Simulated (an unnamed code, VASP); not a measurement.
## Cross-check of BSbP2 (CuAu-ordered zincblende type (invented)) between VASP and the unnamed code

Aim: how closely do two programs agree when they are given the same cell, functional and k mesh? The cell is generated by rule, not measured, and may not be a known phase. The two relaxations start from unlike cells of this crystal (the structure described is the unnamed code's start), so only their ends are compared.

Calculated with the unnamed code; plane waves, with VASP 6.6.1 beside it; PBE.

**1. The structure**

It takes space group P-4m2 (No. 115, tetragonal). The conventional cell has a = 3.617 Å, b = 3.617 Å, c = 5.115 Å, α = 90.00°, β = 90.00°, γ = 90.00°. Nearest to B lie 4 P at 2.21 Å. Nearest to Sb lie 4 P at 2.21 Å. P has 2 B at 2.21 Å and 2 Sb at 2.21 Å nearest. Farther neighbours are not listed.

Structure file:

```xyz
4
Lattice="3.6171 0.0000 0.0000 0.0000 3.6171 0.0000 0.0000 0.0000 5.1153" Properties=species:S:1:pos:R:3 pbc="T T T"
B     0.0000    0.0000    0.0000
Sb    1.8085    1.8085    2.5577
P     0.0000    1.8085    1.2788
P     1.8085    0.0000    3.8365
```

**2. VASP: relaxation of cell and atoms, PBE**

The relaxed volume is the usual yardstick between codes: in a stiff, nearly cubic crystal its relative difference is about their pressure difference at one cell divided by the bulk modulus.

Lines of VASP's logs that name or quote its potential files are left out.

Input file INCAR:

```
SYSTEM = BSbP2
PREC = Accurate
ENCUT = 500
EDIFF = 1E-07
NELM = 120
ISMEAR = 0
SIGMA = 0.1
LREAL = .FALSE.
ALGO = Normal
GGA = PE
NBANDS = 15
LORBIT = 11
LWAVE = .FALSE.
LCHARG = .FALSE.
ISIF = 3
IBRION = 2
NSW = 80
EDIFFG = -0.005
LASPH = .TRUE.
GGA_COMPAT = .FALSE.
NELMIN = 4
KPAR = 2
```

Input file POSCAR:

```
BSbP2
1.0
    3.1198515101      0.0000000000      0.0000000000
    0.0000000000      3.1198515101      0.0000000000
    0.0000000000      0.0000000000      7.5534228113
B Sb P
1 1 2
Direct
    0.0000000000      0.0000000000      0.0000000000
    0.5000000000      0.5000000000      0.5000000000
    0.0000000000      0.5000000000      0.1508410737
    0.5000000000      0.0000000000      0.8491589263
```

Input file KPOINTS:

```
Automatic mesh
0
Gamma
6 6 4
0 0 0
```

PAW data sets: B, Sb and P (PBE family, release 64).

Command:

```bash
$ mpirun -np 2 vasp_std
```

Numbers of over 12 decimals in the logs are rounded to 6 here.

The program printed:

```text
[banner, memory and clock lines left out]
running    2 mpi-ranks, on    1 nodes
 distrk:  each k-point on    1 cores,    2 groups
 distr:  one band on    1 cores,    1 groups

 POSCAR found type information on POSCAR B SbP
 POSCAR found :  3 types and       4 ions
 LDA part: xc-table for (Slater+PW92), standard interpolation
 POSCAR, INCAR and KPOINTS ok, starting setup
 FFT: planning ... GRIDC
 FFT: planning ... GRID_SOFT
 FFT: planning ... GRID
 WAVECAR not read
 entering main loop
       N       E                     dE             d eps       ncg     rms          rms(c)
DAV:   1     0.592290400734E+02    0.59229E+02   -0.70675E+03   900   0.993E+02
DAV:   2    -0.184371399301E+02   -0.77666E+02   -0.72978E+02  1161   0.156E+02
DAV:   3    -0.226074660636E+02   -0.41703E+01   -0.41318E+01  1250   0.411E+01
DAV:   4    -0.226505669799E+02   -0.43101E-01   -0.43088E-01  1026   0.484E+00
DAV:   5    -0.226514151892E+02   -0.84821E-03   -0.84811E-03  1282   0.650E-01    0.908E+00
DAV:   6    -0.208876526495E+02    0.17638E+01   -0.41618E+00  1040   0.136E+01    0.425E+00
DAV:   7    -0.208898179377E+02   -0.21653E-02   -0.13024E+00  1124   0.596E+00    0.213E+00
DAV:   8    -0.208790811596E+02    0.10737E-01   -0.42660E-02  1089   0.146E+00    0.963E-01
DAV:   9    -0.208789532513E+02    0.12791E-03   -0.98094E-03  1222   0.630E-01    0.104E-01
DAV:  10    -0.208789547304E+02   -0.14791E-05   -0.45713E-04  1103   0.142E-01    0.585E-02
DAV:  11    -0.208789931511E+02   -0.38421E-04   -0.16443E-04  1166   0.745E-02    0.184E-02
DAV:  12    -0.208789986844E+02   -0.55333E-05   -0.19429E-05  1124   0.305E-02    0.892E-03
DAV:  13    -0.208790008945E+02   -0.22100E-05   -0.42244E-06  1110   0.142E-02    0.280E-03
DAV:  14    -0.208790009860E+02   -0.91525E-07   -0.58460E-07  1159   0.481E-03
   1 F= -.20879001E+02 E0= -.20874488E+02  d E =-.208790E+02
[...]
2 F= -.20879672E+02 E0= -.20875533E+02  d E =-.670781E-03
[...]
3 F= -.20879738E+02 E0= -.20875757E+02  d E =-.736578E-03
[...]
4 F= -.20880118E+02 E0= -.20876432E+02  d E =-.380910E-03
[...]
5 F= -.20880132E+02 E0= -.20876501E+02  d E =-.394347E-03
 curvature:  -0.92 expect dE=-0.512E-04 dE for cont linesearch -0.467E-07
 trial: gam=-0.03684 g(F)=  0.380E-04 g(S)=  0.174E-04 ort = 0.815E-05 (trialstep = 0.890E+00)
 search vector abs. value=  0.566E-04
 bond charge predicted
       N       E                     dE             d eps       ncg     rms          rms(c)
DAV:   1    -0.208801654499E+02   -0.33622E-04   -0.77570E-04   977   0.164E-01    0.149E-02
DAV:   2    -0.208801618862E+02    0.35636E-05   -0.50071E-05  1180   0.438E-02    0.785E-03
DAV:   3    -0.208801605901E+02    0.12961E-05   -0.47780E-06  1110   0.130E-02    0.328E-03
DAV:   4    -0.208801604231E+02    0.16700E-06   -0.44409E-07  1089   0.394E-03    0.156E-03
DAV:   5    -0.208801604343E+02   -0.11196E-07   -0.63724E-08   576   0.154E-03
   6 F= -.20880160E+02 E0= -.20876495E+02  d E =-.285235E-04
 trial-energy change:   -0.000029  1 .order   -0.000028   -0.000049   -0.000008
 step:   1.0534(harm=  1.0534)  dis= 0.00088  next Energy=   -20.880161 (dE=-0.290E-04)
 reached required accuracy - stopping structural energy minimisation
```

Parts of OUTCAR (step 2):

```text
ion  position               nearest neighbor table
   1  0.000  0.000  0.000-   3 1.93   4 1.93   3 1.93   4 1.93
   2  0.500  0.500  0.500-   3 3.06   4 3.06   4 3.06   3 3.06
   3  0.000  0.500  0.151-   1 1.93   1 1.93   2 3.06   2 3.06
   4  0.500  0.000  0.849-   1 1.93   1 1.93   2 3.06   2 3.06

  LATTYP: Found a simple tetragonal cell.
 ALAT       =     3.1198515101
 C/A-ratio  =     2.4210840762

 Subroutine GETGRP returns: Found  8 space group operations
 (whereof  8 operations were pure point group operations)

The static configuration has the point symmetry D_2d.

 Found     30 irreducible k-points:

   k-points           NKPTS =     30   k-points in BZ     NKDIM =     30   number of bands    NBANDS=     15

   dimension x,y,z NGX =    24 NGY =   24 NGZ =   56
   dimension x,y,z NGXF=    48 NGYF=   48 NGZF=  112

   ENCUT  =  500.0 eV  36.75 Ry    6.06 a.u.   5.69  5.69 13.77*2*pi/ulx,y,z

   NELECT =      18.0000    total number of electrons

 k-points in reciprocal lattice and weights: Automatic mesh
   0.00000000  0.00000000  0.00000000       0.007
   0.16666667  0.00000000  0.00000000       0.028
   0.33333333  0.00000000  0.00000000       0.028
   0.50000000  0.00000000  0.00000000       0.014
   0.16666667  0.16666667  0.00000000       0.028
   0.33333333  0.16666667  0.00000000       0.056
   0.50000000  0.16666667  0.00000000       0.028
   0.33333333  0.33333333  0.00000000       0.028
   0.50000000  0.33333333  0.00000000       0.028
[...]
0.50000000  0.33333333  0.50000000       0.028
   0.50000000  0.50000000  0.50000000       0.007

 average (electrostatic) potential at core
       1 -25.4650       2 -86.5787       3 -82.0761       4 -82.0761

 E-fermi :   6.7089

 k-point     1 :       0.0000    0.0000    0.0000
  band No.  band energies     occupation
    ...
      3      -4.4408      2.00000
      4       2.9589      2.00000
      5       2.9970      2.00000
      6       4.2350      2.00000
      7       4.2350      2.00000
      8       8.8115      0.00000
      9       8.8115      0.00000
     10       9.6194      0.00000
     11      10.0925      0.00000
     12      10.1267      0.00000
    ...

 k-point     2 :       0.1667    0.0000    0.0000
  band No.  band energies     occupation
    ...
      4       2.1184      2.00000
      5       3.0181      2.00000
      6       3.6040      2.00000
      7       4.4613      2.00000
      8       6.7504      0.55766
      9       7.3595      0.00000
     10       8.9244      0.00000
     11       9.9578      0.00000
     12      10.5443      0.00000
     13      10.7640      0.00000
    ...

 k-point     3 :       0.3333    0.0000    0.0000
  band No.  band energies     occupation
    ...
      5       2.2076      2.00000
      6       3.0753      2.00000
      7       4.8926      2.00000
      8       5.0032      2.00000
      9       5.9398      2.00000
     10       8.6399      0.00000
     11       9.0682      0.00000
     12      11.0547      0.00000
     13      11.4636      0.00000
     14      11.7736      0.00000
    ...

  Total        0.0104599      0.0104599      0.0074861      0.0000000      0.0000000      0.0000000
  in kB        0.2270039      0.2270039      0.1624658      0.0000000      0.0000000      0.0000000
  external PRESSURE =       0.2054912 kB  Pullay stress =       0.0000000 kB

  energy-cutoff  :      500.00
  volume of cell :       73.83
      direct lattice vectors                 reciprocal lattice vectors
     3.115121532  0.000000000  0.000000000     0.321014763  0.000000000  0.000000000
     0.000000000  3.115121532  0.000000000     0.000000000  0.321014763  0.000000000
    -0.000000000  0.000000000  7.607755989    -0.000000000  0.000000000  0.131444805

 POSITION                                       TOTAL-FORCE (eV/Angst)
 -----------------------------------------------------------------------------------
     -0.00000      3.11512      7.60776         0.000000     -0.000000      0.000000
      1.55756      1.55756      3.80388         0.000000      0.000000      0.000000
      3.11512      1.55756      1.14304         0.000000     -0.000000     -0.003968
      1.55756      3.11512      6.46472        -0.000000     -0.000000      0.003968
 -----------------------------------------------------------------------------------
    total drift:                               -0.000000      0.000000      0.000000

  FREE ENERGIE OF THE ION-ELECTRON SYSTEM (eV)
  ---------------------------------------------------
  free  energy   TOTEN  =       -20.8801604343 eV

  energy  without entropy=      -20.8728297891  energy(sigma->0) =      -20.87649511

 reached required accuracy - stopping structural energy minimisation

 total charge
# of ion       s       p       d       tot
------------------------------------------
    1        0.688   1.288   0.000   1.976
    2        1.254   1.012   0.044   2.311
    3        1.080   1.391   0.000   2.471
    4        1.080   1.391   0.000   2.471
--------------------------------------------------
tot          4.102   5.082   0.044   9.229

[... 3 further parts left out ...]
```

**3. The unnamed code: relaxation of cell and atoms, PBE**

The unnamed code runs on its default PAW (the set named soft_2) files.

Its own start cell and the same functional, mesh and smearing now go to the unnamed code, which takes its cutoff from its data sets.

Input file input.yaml:

```yaml
crystal:
  lattice:
    - [3.61708, 0.0, 0.0]
    - [0.0, 3.61708, 0.0]
    - [0.0, 0.0, 5.11532]
  atoms:
    - { symbol: B, position: [0.0, 0.0, 0.0] }
    - { symbol: Sb, position: [0.5, 0.5, 0.5] }
    - { symbol: P, position: [0.0, 0.5, 0.25] }
    - { symbol: P, position: [0.5, 0.0, 0.75] }
kpoints:
  mp_grid: { grid: [6, 6, 4] }
hamiltonian:
  xc: pbe
scf:
  occupations: { method: gaussian, width: 0.1 }
output:
  forces: true
  stress: true
  eigenvalues: true
relax:
  adjacent_minimum: "off"
  f_tol: 0.05
  max_steps: 80
  cell: { stress_tol: 0.5 }
```

Command:

```bash
$ dft run input.yaml --threads 2 --pin off --max-ram 5120MiB --backend cpu --events-out ev --progress --plain --runs-dir out
```

The program printed:

```text
The last accepted step is kept in <dir> (removed where the run ends without a failure and the disk answers)
Engine: dft, aarch64-unknown-linux-gnu
Pseudopotentials: kind: paw
Pseudopotential: B, paw, valence charge 3, recommended cutoff 420 eV (normal), B.paw
Pseudopotential: Sb, paw, valence charge 15, recommended cutoff 420 eV (normal), Sb.paw
Pseudopotential: P, paw, valence charge 5, recommended cutoff 420 eV (normal), P.paw
Functional definition: PBE
  parameter kappa = 0.804
  parameter beta = 0.066725
  exchange = pbe_x(kappa = kappa, mu = beta*pi^2/3)
  correlation = pbe_c(beta = beta)
Crystal: 4 atoms, lattice volume = 66.925 Å³
Basis set: ecut = 420 eV, 1297 PW (Γ), exchange–correlation on 50×50×72 points (8 copies of the dense FFT grid, shifted against one another)
Bands: 18, of which v1, the nominal top of the filled ones, is band 14 counted from 1 (13 counted from 0)
Symmetry: 8 space group operations
Space group: P-4m2 (ITA 115), of the structure as read, at distance tolerance 4.1e-5 Å
k-points: 30 of 144 (time reversal used)
Non-local potential: B, projectors of the file, l = 0: 2, l = 1: 2, l = 2: 1
Non-local potential: Sb, projectors of the file, l = 0: 2, l = 1: 2, l = 2: 2, l = 3: 2
Non-local potential: P, projectors of the file, l = 0: 2, l = 1: 2, l = 2: 2
PAW form: soft (Blöchl's): semilocal exchange-correlation on the pseudo side does not see the compensation charge
PAW one-centre angular grid: B, 110 points (default); XC on 64 Gauss nodes
PAW one-centre angular grid: Sb, 590 points (default); XC on 64 Gauss nodes
PAW one-centre angular grid: P, 110 points (default); XC on 64 Gauss nodes
Initial density: superposition of atomic densities (neutral atoms: chi_scale 0, normalization atom), corrected by the library's trained network
Initial wavefunctions: pseudopotential atomic-orbital guess
Functional: x = pbe(κ = 0.804, μ = 0.219515), c = pbe(β = 0.066725)
SCF iter   1: F=—  HF=-8145.813135 eV  |F-HF|=—  |Δ(HF+E_count)|=         —  Δρ=4.73e-3  dr2=2.40e-2  ethr=1.77e-3  ⟨swp⟩=7.0  Hψ=3326  notcnv=0
preconditioner: auto → Kerker (q_TF=auto, 2.359 Å⁻¹)  [metal: Δε(μ)=0.046 eV  Ē_g=9.380 eV  σ=0.100 eV  W_gap=0.25  n_scr=14 (ndim 8)  ℏωp=19.3 eV  f_vac=0.000  D(μ)=3.28/eV (n_scr^D=28)]
SCF iter   2: F=—  HF=-8145.810481 eV  |F-HF|=—  |Δ(HF+E_count)|=   2.65e-3  Δρ=2.81e-3  dr2=9.96e-3  ethr=8.59e-5  ⟨swp⟩=2.0  Hψ=908  notcnv=0
SCF iter   3: F=—  HF=-8145.808544 eV  |F-HF|=—  |Δ(HF+E_count)|=   1.94e-3  Δρ=5.72e-4  dr2=3.20e-4  ethr=3.56e-5  ⟨swp⟩=2.2  Hψ=751  notcnv=0
SCF iter   4: F=—  HF=-8145.808568 eV  |F-HF|=—  |Δ(HF+E_count)|=   2.44e-5  Δρ=2.53e-4  dr2=8.82e-5  ethr=1.14e-6  ⟨swp⟩=2.3  Hψ=804  notcnv=0
SCF iter   5: F=—  HF=-8145.808574 eV  |F-HF|=—  |Δ(HF+E_count)|=   5.75e-6  Δρ=7.46e-5  dr2=5.31e-6  ethr=3.15e-7  ⟨swp⟩=2.6  Hψ=802  notcnv=0
SCF iter   6: F=—  HF=-8145.808574 eV  |F-HF|=—  |Δ(HF+E_count)|=   1.74e-8  Δρ=2.33e-5  dr2=5.40e-7  ethr=1.90e-8  ⟨swp⟩=2.2  Hψ=791  notcnv=0
SCF iter   7: F=-8145.808574 eV  HF=-8145.808574 eV  |F-HF|=3.72e-9  |Δ(HF+E_count)|=   3.70e-8  Δρ=4.79e-6  dr2=2.08e-8  ethr=3.57e-10  ⟨swp⟩=9.2  Hψ=3016  notcnv=0
SCF 1 converged in 7 iterations: F = -8145.808574 eV  dr2 = 2.08e-8
  greatest PAW one-centre occupation: 0.997 electrons in one spin orbital (limit 2), on the Sb atom at site 1 (counted from 0), in its partial waves of l = 2
relax step   1: F+E_penalty+E_count = -8145.80857391 eV  Δ(F+E_penalty+E_count) = +0.000e0 eV  max|allowed force component| = 7.387e0 eV/Å  Δτ_max = 0.0000 Å  P = +29.015 GPa  Ω = 66.925 Å³  (7 SCF iters, dr2 threshold 1.00e-7 eV, accepted)
[...]
relax step  19: F+E_penalty+E_count = -8151.03973852 eV  Δ(F+E_penalty+E_count) = -2.225e-3 eV  max|allowed force component| = 3.444e-2 eV/Å  Δτ_max = 0.0167 Å  P = -0.021 GPa  Ω = 74.056 Å³  energy of the carried Pulay correction = -1.627e-3 eV  (6 SCF iters, dr2 threshold 4.00e-7 eV, accepted)
[...]
relax step  20: F+E_penalty+E_count = -8151.04278338 eV  Δ(F+E_penalty+E_count) = -3.045e-3 eV  max|allowed force component| = 2.766e-3 eV/Å  Δτ_max = 0.0079 Å  P = -0.012 GPa  Ω = 73.679 Å³  energy of the carried Pulay correction = -1.412e-3 eV  (5 SCF iters, dr2 threshold 4.00e-7 eV, accepted)
[...]
relax step  21: F+E_penalty+E_count = -8151.04410847 eV  Δ(F+E_penalty+E_count) = -1.325e-3 eV  max|allowed force component| = 1.621e-3 eV/Å  Δτ_max = 0.0029 Å  P = -0.050 GPa  Ω = 73.848 Å³  energy of the carried Pulay correction = -1.507e-3 eV  (4 SCF iters, dr2 threshold 4.00e-7 eV, accepted)
[...]
relax step  22: F+E_penalty+E_count = -8151.05158925 eV  Δ(F+E_penalty+E_count) = -7.481e-3 eV  max|allowed force component| = 1.660e-3 eV/Å  Δτ_max = 0.0000 Å  P = +0.057 GPa  Ω = 73.848 Å³  stress off target by 2.68e-1 GPa  SCF on the basis re-selected at this cell (its energy is not comparable with the rows above)  (5 SCF iters)
basis re-selected at this cell: Δ(F+E_penalty+E_count) = -7.481e-3 eV, ΔP = +0.107 GPa vs the last step (what re-selecting the basis moved, of the pressure what is left beyond the Pulay correction that the steps carried, after the strain that the cell walked since its last selection, with what the two solves' SCF thresholds leave and, on support functions, any second-order correction that the steps lacked; it is no measure of the basis error at this ecutwfc). The dense FFT grid was sized anew with the basis: this SCF ran on 24×24×54 points, the steps before it on 24×24×48, so part of this shift can come from that change (see relax.cell in the input reference). [rest of the remark cut]
SCF converged after 5 iterations
Free energy (F): -8151.051589 eV
Harris-Foulkes:  -8151.051589 eV  (|F-HF|=1.77e-10)
Internal energy: -8151.043810 eV  (E = F + TS)
E sigma→0 (E₀):  -8151.047700 eV
Entropy (-TS):   -0.007779 eV (-1.945 meV/atom)
Fermi energy:    8.710018 eV
--- Per-component energies (eV) ---
  E_band       = -154.328047
  E_kinetic    = 394.048591
  E_local      = -1966.371002  (includes V_loc(G=0)·N_el)
  E_nonlocal   = 441.047831
  E_hartree    = 871.035565
  E_xc         = -292.535748
  E_vxc        = -254.557169  (∫ρ·V_xc dr)
  E_paw        = -5791.757050  (= ΣΔE_a)
  E_vpaw       = -510.567636  (= ΣTr[D̂ρ^β])
  E_aug_tail   = 0.000002  (compensation charges beyond the density's cutoff)
  E_ewald      = -1806.511999
  E_smearing   = -0.007779  (= −TS)
  E_closure    = 0.000000  (closes the sum)
  Σ components = -8151.051589   (vs F -8151.051589, Δ=0.00e0)
--- Forces (eV/Å), atoms counted from 1 ---
  atom   1  B     -0.00000000    -0.00000000     0.00000000
  atom   2  Sb    -0.00000000    -0.00000000     0.00000000
  atom   3  P      0.00000000     0.00000000    -0.00165987
  atom   4  P      0.00000000     0.00000000     0.00165987
  max |Σ_I F_I| component: 3.02e-16 eV/Å
--- Stress (GPa, compression-positive) ---
       -0.048163      -0.000000       0.000000
       -0.000000      -0.048163       0.000000
        0.000000       0.000000       0.268442
  P = ⅓ Tr σ = 0.0574 GPa (0.574 kbar)
--- Band table (eV; the first three rows and the last of 30) ---
  k-point 0: bands = [... 10 lower, 6.2139, 6.2139, 10.7961, 10.7961, 11.5934, 12.0971, 12.1232, 12.3577]
  k-point 1: bands = [... 10 lower, 6.2197, 7.0235, 10.6308, 10.6308, 11.1824, 11.7550, 12.1279, 12.7072]
  k-point 2: bands = [... 10 lower, 6.2254, 8.5771, 9.9808, 10.5006, 10.5006, 11.7120, 12.1397, 13.0699]
  k-point 29: bands = [... 10 lower, 4.4462, 4.8135, 4.8135, 7.5937, 7.5937, 7.6660, 9.8243, 11.5449]
--- Relaxed structure (20 steps of the walk, 19 accepted, 2 SCFs on fresh bases) ---
  F+E_penalty+E_count = -8151.05158925 eV   max|allowed force component| = 1.660e-3 eV/Å   (the final SCF, on the basis selected at the relaxed cell)
  cell:  # Å, volume = 73.8479 Å³
    - [3.118512, 0, -9.015170800689085e-17]
    - [0, 3.118512, 0]
    - [-1.2749367860312976e-16, 0, 7.593519]
  atoms:
    - { symbol: B, position: [0, 0, 5.192823367041533e-19] }
    - { symbol: Sb, position: [0.500000, 0.500000, 0.5] }
    - { symbol: P, position: [3.907230837875948e-18, 0.500000, 0.150459] }
    - { symbol: P, position: [0.5, 0, 0.849541] }
```

It took 44 s on 2 threads of Arm Neoverse V2, shared host; peak memory 0.38 GiB.

**4. Comparison**

Known differences besides the potentials themselves: the data sets hold 28 valence electrons in the unnamed code (on its default PAW (the set named soft_2) files) and 18 in VASP; the cutoff is 420 eV in the unnamed code and 500 eV in VASP; the unnamed code adds a Pulay correction to the stress that steers its cell, VASP none. Total energies have different zeros and are not compared.

Compared:

```csv
quantity,unnamed code,VASP,difference
volume (Å³),73.85,73.83,+0.03 %
"edge a after relaxation, in the typed setting (Å)",3.119,3.115,+0.11 %
"edge c after relaxation, in the typed setting (Å)",7.593,7.608,-0.19 %
```

**5. Results**

```json
{"difference in edge c after relaxation, in the typed setting (relaxation of cell and atoms, PBE)": "-0.19 %"}
```

What this shows: The difference in edge c after relaxation, in the typed setting is -0.19 % (relaxation of cell and atoms, PBE), within the 1.2 % picked in this series as the mark of a large difference, as far as the stopping tolerances let one tell. The data sets hold unlike numbers of valence electrons (28 in the unnamed code and 18 in VASP), so part of the differences may come from the potentials. 1 further pair of this series is not shown here. How closely two codes agree says nothing of how well the functional describes the real material.

[Lines on the potential files, build, host, timing and source positions are cut from VASP's logs without a mark.]

[Logs are printed without paths, hosts, clocks, repeated set-up lines and the standing remarks that a program may print on its own settings, such as how far it seeks lower states.]

[Hosts, paths, dates, database ids (printed as entryN), source tags and the programs' standing remarks are cut or masked in the printed files.]

[VASP runs that did not converge can be left out without a line of their own.]
